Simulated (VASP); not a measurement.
Data:

```
PbSe
1.0
    0.00000     3.10634     3.10634
    3.10634     0.00000     3.10634
    3.10634     3.10634     0.00000
Pb Se
1 1
Cartesian
  0.00000   0.00000   0.00000
  3.10634   3.10634   3.10634
```

Level of theory: PBE GGA, VASP's PBE PAW potentials (set 64) (plane waves; VASP). Run with 480 eV cut-off, 8×8×8 Γ-centred mesh, Gaussian smearing of 0.050 eV, potentials Pb_d Se.

Unless said otherwise, spin-orbit coupling is left out, though it shifts the bands of the heavy elements here.

Each row applies one change to this cell, which was relaxed at other settings and keeps the small stress of the first row; at a fixed cut-off the stress holds a Pulay part, so it need not integrate to ΔE exactly. Stress is in GPa, positive when the cell is compressed; gaps are those on the k-mesh, and 0.00 means metallic.

```json
[
 {"change": "none", "ΔE (meV/atom)": "0.0", "σxx": "0.10", "σyy": "0.10", "σzz": "0.10", "largest shear component, with its sign (GPa)": "0.00", "gap (eV)": "0.43"},
 {"change": "isotropic strain of -2.0 %", "ΔE (meV/atom)": "18.6", "σxx": "3.38", "σyy": "3.38", "σzz": "3.38", "largest shear component, with its sign (GPa)": "0.00", "gap (eV)": "0.24"},
 {"change": "uniaxial strain of +1.5 % along x", "ΔE (meV/atom)": "1.9", "σxx": "-1.48", "σyy": "-0.08", "σzz": "-0.08", "largest shear component, with its sign (GPa)": "0.00", "gap (eV)": "0.47"},
 {"change": "isotropic strain of +1.5 %", "ΔE (meV/atom)": "7.3", "σxx": "-1.81", "σyy": "-1.81", "σzz": "-1.81", "largest shear component, with its sign (GPa)": "0.00", "gap (eV)": "0.55"},
 {"change": "isotropic strain of -1.0 %", "ΔE (meV/atom)": "4.9", "σxx": "1.63", "σyy": "1.63", "σzz": "1.63", "largest shear component, with its sign (GPa)": "0.00", "gap (eV)": "0.34"},
 {"change": "uniaxial strain of -0.5 % along z", "ΔE (meV/atom)": "0.4", "σxx": "0.17", "σyy": "0.17", "σzz": "0.71", "largest shear component, with its sign (GPa)": "0.00", "gap (eV)": "0.42"},
 {"change": "shear strain γ_xz = -4.0 %", "ΔE (meV/atom)": "2.6", "σxx": "0.11", "σyy": "0.08", "σzz": "0.11", "largest shear component, with its sign (GPa)": "0.69", "gap (eV)": "0.25"},
 {"change": "isotropic strain of +2.0 %", "ΔE (meV/atom)": "13.3", "σxx": "-2.35", "σyy": "-2.35", "σzz": "-2.35", "largest shear component, with its sign (GPa)": "0.00", "gap (eV)": "0.59"}
]
```

Failed runs are left out, and for metals the shear rows, which the mesh's noise covers.

The compound is PbSe in the rock salt structure.
